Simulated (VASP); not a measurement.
A run of VASP 6.6.1 is set up as follows.

The input POSCAR:

```
Y2NF2
1.0
    3.3843414132      0.0000000000      0.0000000000
   -1.6921707066      2.9309256389      0.0000000000
    0.0000000000      0.0000000000     34.0000000000
Y N F
2 1 2
Direct
    0.3333333333      0.6666666667      0.5405304876
    0.6666666667      0.3333333333      0.4594695124
    0.0000000000      0.0000000000      0.5000000000
    0.0000000000      0.0000000000      0.5799225122
    0.0000000000      0.0000000000      0.4200774878
```

The input INCAR.step1:

```
PREC = Accurate
ENCUT = 520
ISMEAR = 0
SIGMA = 0.1
LREAL = False
LASPH = True
NELM = 100
LDIPOL = True
IDIPOL = 3
DIPOL = 0.5 0.5 0.500
NBANDS = 28
GGA = PE
ALGO = Normal
EDIFF = 1E-4
LWAVE = True
LCHARG = False
```

INCAR.step2

```
PREC = Accurate
ENCUT = 520
EDIFF = 1E-6
ISMEAR = 0
SIGMA = 0.1
LREAL = False
LASPH = True
NELM = 100
ALGO = Normal
ISIF = 2
LWAVE = False
LCHARG = False
LDIPOL = True
IDIPOL = 3
DIPOL = 0.5 0.5 0.500
METAGGA = R2SCAN
LMIXTAU = True
NBANDS = 28
ISTART = 1
```

Contents of KPOINTS:

```
regular mesh
0
Gamma
  12 12 1
```

Potentials or basis: VASP PAW PBE potentials, release 64 (Y_sv, N, F).

Run with:

```sh
$ cat potpaw_PBE.64/Y_sv/POTCAR potpaw_PBE.64/N/POTCAR potpaw_PBE.64/F/POTCAR > POTCAR
$ cp INCAR.step1 INCAR
$ mpirun -np 1 vasp_std > vasp.out
$ cp INCAR.step2 INCAR
$ mpirun -np 1 vasp_std > vasp.out
```

Estimate the largest force.

0.128 eV/Å.

Predict the band gap on the k mesh.

none (metal or under the smearing width).

Forces on the atoms (eV/Å):
```
Y    0.000  0.000  0.128
Y    0.000  0.000 -0.128
N    0.000  0.000  0.000
F    0.000  0.000 -0.123
F    0.000  0.000  0.123
```

Caveat: the PAW data sets were made with another functional, which shifts forces and pressure a little; an odd number of electrons without spin polarisation forces a metal; a magnetic or distorted state may lie lower.

Timing: the r2SCAN single point behind this (5 atoms in its input) took 14 min of wall time on one MPI rank of Intel Xeon Platinum 8488C (Sapphire Rapids). The host was shared with other jobs, which can slow a run.
